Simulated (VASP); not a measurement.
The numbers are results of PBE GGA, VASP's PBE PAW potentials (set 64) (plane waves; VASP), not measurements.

A VASP calculation is set up with these files.

### POSCAR
```
ZrO2
10.422610
  0.4901493004   0.0000000000   0.0000000000
  0.0000000000   0.4971982066   0.0000000000
 -0.0831053834   0.0000000000   0.5000000000
Zr O
4 8
Cart
  0.2890296522   0.4762413022   0.3952000000
  0.1180142648   0.0209569044   0.1048000000
  0.0764615731   0.2276421989   0.3548000000
  0.3305823439   0.2695560077   0.1452000000
 -0.0362035826   0.0826790898   0.4219150000
  0.4432474996   0.4145191168   0.0780850000
  0.4016948079   0.3312781931   0.3280850000
  0.0053491091   0.1659200135   0.1719150000
  0.2681467645   0.1279887623   0.0107000000
  0.1388971525   0.3692094443   0.4893000000
  0.1804498442   0.3765878656   0.2393000000
  0.2265940728   0.1206103410   0.2607000000
```

**INCAR**
```
ALGO  =  Normal
EDIFF  =  1E-6
ENCUT  =  400
GGA  =  PE
ISIF  =  2
ISMEAR  =  -1
LASPH  =  T
LCHARG  =  F
LMAXMIX  =  4
LREAL  =  F
LWAVE  =  F
NELM  =  100
PREC  =  Accurate
SIGMA  =  0.05
SYSTEM  =  ZrO2
```

**KPOINTS**
```
kpoints
0
Gamma
 3 3 3
0.5 0.5 0.5
```

POTCAR, in this order: Zr_sv O (PBE.64 set). Program: vasp_std.

At this cut-off the stress carries a Pulay error, which pulls relaxed volumes low.

Problem. Predict the energy per atom (σ→0), pressure, largest force.

Solution. 
- energy per atom (σ→0) = -9.590 eV/atom
- pressure = 4.65 GPa
- largest force = 0.215 eV/Å

File OSZICAR:
```
...
DAV:  10    -0.115074743499E+03   -0.29096E-03   -0.34130E-02  1343   0.100E+00    0.301E-01
DAV:  11    -0.115075583067E+03   -0.83957E-03   -0.33656E-03  1520   0.304E-01    0.788E-02
DAV:  12    -0.115075606073E+03   -0.23005E-04   -0.86379E-04  1295   0.126E-01    0.611E-02
DAV:  13    -0.115075603290E+03    0.27826E-05   -0.39715E-04  1320   0.943E-02    0.377E-02
DAV:  14    -0.115075597944E+03    0.53462E-05   -0.41967E-05  1328   0.343E-02    0.441E-03
DAV:  15    -0.115075599504E+03   -0.15601E-05   -0.62093E-06  1248   0.109E-02    0.375E-03
DAV:  16    -0.115075599673E+03   -0.16881E-06   -0.62901E-07   824   0.455E-03
   1 F= -.11507560E+03 E0= -.11507560E+03  d E =-.573194E-10
```

The structure comes from a computed database's entry for monoclinic ZrO2 (P2_1/c). The cell was scaled from that entry and not relaxed at this level, so the pressure and forces are those of a strained crystal, not of the equilibrium one. The run is one of a series of settings (KPOINTS 3×3×3 Γ-centred mesh shifted by (0.5, 0.5, 0.5) against the base run), some of them coarse on purpose.
